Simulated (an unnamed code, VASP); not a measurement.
# Zr2CO2 (Zr2CO2 MXene, 4 layers): VASP beside the unnamed code

Aim: how closely do two programs agree when they are given the same cell, functional and k mesh? The cell is taken from a series of runs on this material, whose earlier steps may have relaxed, scaled, displaced or heated it; both programs get it as it stands.

Main program and level: unnamed code; plane waves, with VASP 6.6.1 beside it; PBE with D3(BJ).

## 1. Starting point

The cell holds 80 atoms: 16 C, 32 Zr and 32 O. Cell: a = 6.752 Å, b = 6.752 Å, c = 40.780 Å, α = 90.0°, β = 90.0°, γ = 120.0°. It derives from Zr2CO2 (Zr2CO2 MXene). As first built, before any earlier steps moved the atoms or strained the cell (in the runner's words): 4 layers of Zr2CO2 MXene (a = 3.31 A), 2 x 2 cells, biaxial strain +2 %, every second layer slid by 0.167 of a1 + 2 a2; facing atoms 2.84, 2.72, 2.82 A apart;. Vacuum lies along c.

## 2. The unnamed code: single point, PBE with D3(BJ)

The unnamed code runs on its default PAW (the set named soft_2) files.

With cell and atoms fixed, the geometry can't cause a difference; cores, projectors, grids and the points listed under the comparison can.

The input, input.yaml:

```yaml
crystal:
  lattice:
    - [6.7524, 0.0, 0.0]
    - [-3.3762, 5.84775, 0.0]
    - [0.0, 0.0, 40.78]
  atoms:
    - { symbol: C, position: [0.00404, 0.00017, 0.22835] }
    - { symbol: Zr, position: [0.16704, 0.33497, 0.26193] }
    - { symbol: Zr, position: [0.33202, 0.1635, 0.19448] }
    - { symbol: O, position: [0.33551, 0.16654, 0.28419] }
    - { symbol: O, position: [0.16881, 0.33586, 0.17151] }
    - { symbol: C, position: [0.00351, 0.50165, 0.2282] }
    - { symbol: Zr, position: [0.16715, 0.83519, 0.26144] }
    - { symbol: Zr, position: [0.33121, 0.66489, 0.19415] }
    - { symbol: O, position: [0.33593, 0.66698, 0.28433] }
    - { symbol: O, position: [0.16337, 0.83428, 0.17136] }
    - { symbol: C, position: [0.49751, 0.99558, 0.2283] }
    - { symbol: Zr, position: [0.6677, 0.33459, 0.26154] }
    - { symbol: Zr, position: [0.83174, 0.16714, 0.19407] }
    - { symbol: O, position: [0.83438, 0.1682, 0.28441] }
    - { symbol: O, position: [0.66602, 0.33446, 0.17153] }
    - { symbol: C, position: [0.49717, 0.49893, 0.22794] }
    - { symbol: Zr, position: [0.66697, 0.83423, 0.26152] }
    - { symbol: Zr, position: [0.83586, 0.66864, 0.19466] }
    - { symbol: O, position: [0.83563, 0.66683, 0.28463] }
    - { symbol: O, position: [0.66606, 0.83417, 0.17211] }
    - { symbol: C, position: [0.08265, 0.16773, 0.41044] }
    - { symbol: Zr, position: [0.24988, 0.49876, 0.44427] }
    - { symbol: Zr, position: [0.42165, 0.33542, 0.37657] }
    - { symbol: O, position: [0.41443, 0.33195, 0.46665] }
    - { symbol: O, position: [0.25154, 0.50099, 0.35418] }
    - { symbol: C, position: [0.08578, 0.66983, 0.41034] }
    - { symbol: Zr, position: [0.25153, 0.00162, 0.44432] }
    - { symbol: Zr, position: [0.41572, 0.83337, 0.37668] }
    - { symbol: O, position: [0.41712, 0.83494, 0.4668] }
    - { symbol: O, position: [0.24876, 0.99816, 0.35355] }
    - { symbol: C, position: [0.58443, 0.16791, 0.41046] }
    - { symbol: Zr, position: [0.74855, 0.49784, 0.44395] }
    - { symbol: Zr, position: [0.91897, 0.33239, 0.37638] }
    - { symbol: O, position: [0.91806, 0.33632, 0.46664] }
    - { symbol: O, position: [0.74856, 0.49933, 0.35389] }
    - { symbol: C, position: [0.58298, 0.66681, 0.4104] }
    - { symbol: Zr, position: [0.75017, 0.00078, 0.44408] }
    - { symbol: Zr, position: [0.91634, 0.83438, 0.37694] }
    - { symbol: O, position: [0.91879, 0.83498, 0.46707] }
    - { symbol: O, position: [0.7482, 0.99513, 0.35393] }
    - { symbol: C, position: [0.99981, 0.00213, 0.59003] }
    - { symbol: Zr, position: [0.16633, 0.33536, 0.62304] }
    - { symbol: Zr, position: [0.33231, 0.16612, 0.55683] }
    - { symbol: O, position: [0.3352, 0.16705, 0.64627] }
    - { symbol: O, position: [0.16737, 0.33307, 0.53344] }
    - { symbol: C, position: [0.99978, 0.5004, 0.58992] }
    - { symbol: Zr, position: [0.16479, 0.8338, 0.62335] }
    - { symbol: Zr, position: [0.33586, 0.66663, 0.55621] }
    - { symbol: O, position: [0.33681, 0.66889, 0.64645] }
    - { symbol: O, position: [0.16558, 0.83403, 0.53344] }
    - { symbol: C, position: [0.50258, 0.00105, 0.58997] }
    - { symbol: Zr, position: [0.66503, 0.33369, 0.62305] }
    - { symbol: Zr, position: [0.83208, 0.16468, 0.5566] }
    - { symbol: O, position: [0.83558, 0.16935, 0.64616] }
    - { symbol: O, position: [0.66712, 0.33436, 0.53345] }
    - { symbol: C, position: [0.50152, 0.50295, 0.5899] }
    - { symbol: Zr, position: [0.66344, 0.82998, 0.62355] }
    - { symbol: Zr, position: [0.83071, 0.66557, 0.5564] }
    - { symbol: O, position: [0.83484, 0.66636, 0.64631] }
    - { symbol: O, position: [0.66822, 0.83158, 0.53343] }
    - { symbol: C, position: [0.08411, 0.16956, 0.77226] }
    - { symbol: Zr, position: [0.24879, 0.49873, 0.80531] }
    - { symbol: Zr, position: [0.41941, 0.3373, 0.73857] }
    - { symbol: O, position: [0.4169, 0.33189, 0.82844] }
    - { symbol: O, position: [0.24832, 0.5007, 0.71563] }
    - { symbol: C, position: [0.08389, 0.66478, 0.77171] }
    - { symbol: Zr, position: [0.24991, 0.99874, 0.80581] }
    - { symbol: Zr, position: [0.41691, 0.83419, 0.73901] }
    - { symbol: O, position: [0.42013, 0.83494, 0.82777] }
    - { symbol: O, position: [0.24911, 0.99674, 0.71549] }
    - { symbol: C, position: [0.5845, 0.16858, 0.77208] }
    - { symbol: Zr, position: [0.74941, 0.50287, 0.80525] }
    - { symbol: Zr, position: [0.91523, 0.33284, 0.73818] }
    - { symbol: O, position: [0.91552, 0.33269, 0.82803] }
    - { symbol: O, position: [0.74876, 0.49824, 0.71491] }
    - { symbol: C, position: [0.58578, 0.66634, 0.77168] }
    - { symbol: Zr, position: [0.75114, 0.00102, 0.80599] }
    - { symbol: Zr, position: [0.91966, 0.83593, 0.73823] }
    - { symbol: O, position: [0.9198, 0.83611, 0.82837] }
    - { symbol: O, position: [0.74997, 0.99975, 0.71548] }
kpoints:
  mp_grid: { grid: [2, 2, 1] }
hamiltonian:
  xc: pbe
  dispersion: d3bj
scf:
  occupations: { method: gaussian, width: 0.05 }
output:
  forces: true
  populations: true
  dos:
    method: { smearing: { sigma: 0.1 } }
    de: 0.1
    projected:
      site_lists:
        C: [C]
        O: [O]
        Zr: [Zr]
        layer_1: [0, 1, 2, 3, 4, 5, 6, 7, 8, 9, 10, 11, 12, 13, 14, 15, 16, 17, 18, 19]
        layer_2: [20, 21, 22, 23, 24, 25, 26, 27, 28, 29, 30, 31, 32, 33, 34, 35, 36, 37, 38, 39]
        layer_3: [40, 41, 42, 43, 44, 45, 46, 47, 48, 49, 50, 51, 52, 53, 54, 55, 56, 57, 58, 59]
        layer_4: [60, 61, 62, 63, 64, 65, 66, 67, 68, 69, 70, 71, 72, 73, 74, 75, 76, 77, 78, 79]
  eigenvalues: true
```

Launch:

```
> dft run input.yaml --threads 8 --pin off --max-ram 15872MiB --backend cpu --events-out ev --progress --plain --runs-dir out
```

Numbers of over 12 decimals in the logs are rounded to 6 here.

Output:

```text
Engine: dft, aarch64-unknown-linux-gnu
Pseudopotentials: kind: paw
Pseudopotential: C, paw, valence charge 4, recommended cutoff 420 eV (normal), C.paw
Pseudopotential: Zr, paw, valence charge 12, recommended cutoff 420 eV (normal), Zr.paw
Pseudopotential: O, paw, valence charge 6, recommended cutoff 420 eV (normal), O.paw
Functional definition: PBE
  parameter kappa = 0.804
  parameter beta = 0.066725
  exchange = pbe_x(kappa = kappa, mu = beta*pi^2/3)
  correlation = pbe_c(beta = beta)
Crystal: 80 atoms, lattice volume = 1610.253 Å³
Basis set: ecut = 420 eV, 31517 PW (Γ), exchange–correlation on 96×96×576 points (8 copies of the dense FFT grid, shifted against one another)
Bands: 400, of which v1, the nominal top of the filled ones, is band 320 counted from 1 (319 counted from 0)
Symmetry: 1 space group operations
Space group: P1 (ITA 1), of the structure as read, at distance tolerance 1.2e-4 Å
k-points: 4
Non-local potential: C, projectors of the file, l = 0: 2, l = 1: 2, l = 2: 1
Non-local potential: Zr, projectors of the file, l = 0: 3, l = 1: 2, l = 2: 2, l = 3: 2
Non-local potential: O, projectors of the file, l = 0: 2, l = 1: 2, l = 2: 1
PAW form: soft (Blöchl's): semilocal exchange-correlation on the pseudo side does not see the compensation charge
PAW one-centre angular grid: C, 110 points (default); XC on 64 Gauss nodes
PAW one-centre angular grid: Zr, 590 points (default); XC on 64 Gauss nodes
PAW one-centre angular grid: O, 110 points (default); XC on 64 Gauss nodes
Initial density: superposition of atomic densities (neutral atoms: chi_scale 0, normalization atom), corrected by the library's trained network
Initial wavefunctions: pseudopotential atomic-orbital guess
Functional: x = pbe(κ = 0.804, μ = 0.219515), c = pbe(β = 0.066725)
SCF iter   1: F=—  HF=-156170.686752 eV  |F-HF|=—  |Δ(HF+E_count)|=         —  Δρ=5.54e-3  dr2=8.11e-1  ethr=1.77e-3  ⟨swp⟩=5.2  Hψ=6016  notcnv=0  defer=135
preconditioner: auto → Resta (q_TF=auto, 2.339 Å⁻¹)  ε∞=4.9  [insulator: Δε(μ)=1.041 eV  Ē_g=9.198 eV  σ=0.050 eV  W_gap=1.00  n_scr=384 (ndim 8)  ℏωp=18.1 eV  f_vac=0.319  D(μ)=0.00/eV (n_scr^D=0)  ε∞_Penn≈4.9  vacuum switching on, ρ_ref=6.1e-3 e/Å³]
SCF iter   2: F=—  HF=-156170.563190 eV  |F-HF|=—  |Δ(HF+E_count)|=   1.24e-1  Δρ=2.16e-3  dr2=6.61e-2  ethr=1.27e-4  ⟨swp⟩=2.0  Hψ=2504  notcnv=0  defer=270
SCF iter   3: F=—  HF=-156170.556710 eV  |F-HF|=—  |Δ(HF+E_count)|=   6.48e-3  Δρ=1.12e-3  dr2=2.33e-2  ethr=1.03e-5  ⟨swp⟩=2.0  Hψ=1956  notcnv=0  defer=270
SCF iter   4: F=—  HF=-156170.558280 eV  |F-HF|=—  |Δ(HF+E_count)|=   1.57e-3  Δρ=8.15e-4  dr2=1.66e-2  ethr=3.64e-6  ⟨swp⟩=2.2  Hψ=2061  notcnv=0  defer=270
SCF iter   5: F=—  HF=-156170.556215 eV  |F-HF|=—  |Δ(HF+E_count)|=   2.06e-3  Δρ=1.81e-4  dr2=5.70e-4  ethr=2.59e-6  ⟨swp⟩=2.2  Hψ=2056  notcnv=0  defer=270
SCF iter   6: F=—  HF=-156170.556322 eV  |F-HF|=—  |Δ(HF+E_count)|=   1.07e-4  Δρ=1.44e-4  dr2=5.29e-4  ethr=8.91e-8  ⟨swp⟩=3.0  Hψ=2499  notcnv=0  defer=270
SCF iter   7: F=—  HF=-156170.556262 eV  |F-HF|=—  |Δ(HF+E_count)|=   6.02e-5  Δρ=5.11e-5  dr2=5.93e-5  ethr=8.26e-8  ⟨swp⟩=2.0  Hψ=2031  notcnv=0  defer=270
SCF iter   8: F=—  HF=-156170.556361 eV  |F-HF|=—  |Δ(HF+E_count)|=   9.92e-5  Δρ=1.45e-5  dr2=6.13e-6  ethr=9.27e-9  ⟨swp⟩=2.0  Hψ=2024  notcnv=0  defer=276
SCF iter   9: F=—  HF=-156170.556362 eV  |F-HF|=—  |Δ(HF+E_count)|=   9.91e-7  Δρ=1.43e-5  dr2=3.99e-6  ethr=9.58e-10  ⟨swp⟩=2.0  Hψ=2084  notcnv=0  defer=276
SCF iter  10: F=—  HF=-156170.556361 eV  |F-HF|=—  |Δ(HF+E_count)|=   6.78e-7  Δρ=4.54e-6  dr2=5.00e-7  ethr=6.23e-10  ⟨swp⟩=2.0  Hψ=2078  notcnv=0  defer=276
SCF iter  11: F=—  HF=-156170.556361 eV  |F-HF|=—  |Δ(HF+E_count)|=   3.45e-8  Δρ=3.00e-6  dr2=2.35e-7  ethr=7.81e-11  ⟨swp⟩=3.0  Hψ=2260  notcnv=0  defer=276
SCF iter  12: F=-156170.556361 eV  HF=-156170.556361 eV  |F-HF|=2.12e-9  |Δ(HF+E_count)|=   2.59e-8  Δρ=8.41e-7  dr2=1.70e-8  ethr=1.56e-11  ⟨swp⟩=13.8  Hψ=7609  notcnv=0
SCF 1 converged in 12 iterations: F = -156170.556361 eV  dr2 = 1.70e-8
  greatest PAW one-centre occupation: 0.995 electrons in one spin orbital (limit 2), on the Zr atom at site 76 (counted from 0), in its partial waves of l = 0
SCF converged after 12 iterations
Free energy (F): -156170.556361 eV
Harris-Foulkes:  -156170.556361 eV  (|F-HF|=2.12e-9)
Internal energy: -156170.556361 eV  (E = F + TS)
E sigma→0 (E₀):  -156170.556361 eV
Fermi energy:    6.449800 eV
--- Per-component energies (eV) ---
  E_band       = -6786.079622
  E_kinetic    = 17630.612204
  E_local      = -553653.354746  (includes V_loc(G=0)·N_el)
  E_nonlocal   = 4403.425993
  E_hartree    = 269345.222844
  E_xc         = -8330.179843
  E_vxc        = -10107.838431  (∫ρ·V_xc dr)
  E_paw        = -101119.034031  (= ΣΔE_a)
  E_vpaw       = -3749.458064  (= ΣTr[D̂ρ^β])
[...]
k-point 3: bands = [... 316 lower, 5.1465, 5.1661, 5.2211, 5.2302, 7.2059, 7.2427, 7.2510, 7.2865, ... 76 higher]
--- Löwdin populations: 80 sites ---
  site symbol       q [e]
     0      C      4.9255
     1     Zr     10.8034
     2     Zr     10.8015
     3      O      6.6479
     4      O      6.6558
     5      C      4.9267
     6     Zr     10.8140
     7     Zr     10.7981
     8      O      6.6492
     9      O      6.6523
    10      C      4.9254
    11     Zr     10.8059
    12     Zr     10.7891
    13      O      6.6505
    14      O      6.6565
    15      C      4.9255
    16     Zr     10.8062
    17     Zr     10.8020
    18      O      6.6524
    19      O      6.6535
    20      C      4.9238
    21     Zr     10.8039
    22     Zr     10.8050
    23      O      6.6446
[...]
72     Zr     10.8035
    73      O      6.6528
    74      O      6.6513
    75      C      4.9259
    76     Zr     10.7929
    77     Zr     10.8028
    78      O      6.6523
    79      O      6.6491
  spilling = 0.004098 (of n_electrons = 640.000000)
```

Run time: 64 s. Hardware: 8 threads of Arm Neoverse V2, shared host; peak memory 11 GiB.

The column dr2 measures how far the density is from self-consistency, as an energy; F and HF (Harris–Foulkes) agree once it is small.

(Part 1 of 2 ends here.)

[Lines on the potential files, build, host, timing and source positions are cut from VASP's logs without a mark.]

[Logs are printed without paths, hosts, clocks, repeated set-up lines and the standing remarks that a program may print on its own settings, such as how far it seeks lower states.]

[Hosts, paths, dates, database ids (printed as entryN), source tags and the programs' standing remarks are cut or masked in the printed files.]

[VASP runs that did not converge can be left out without a line of their own.]
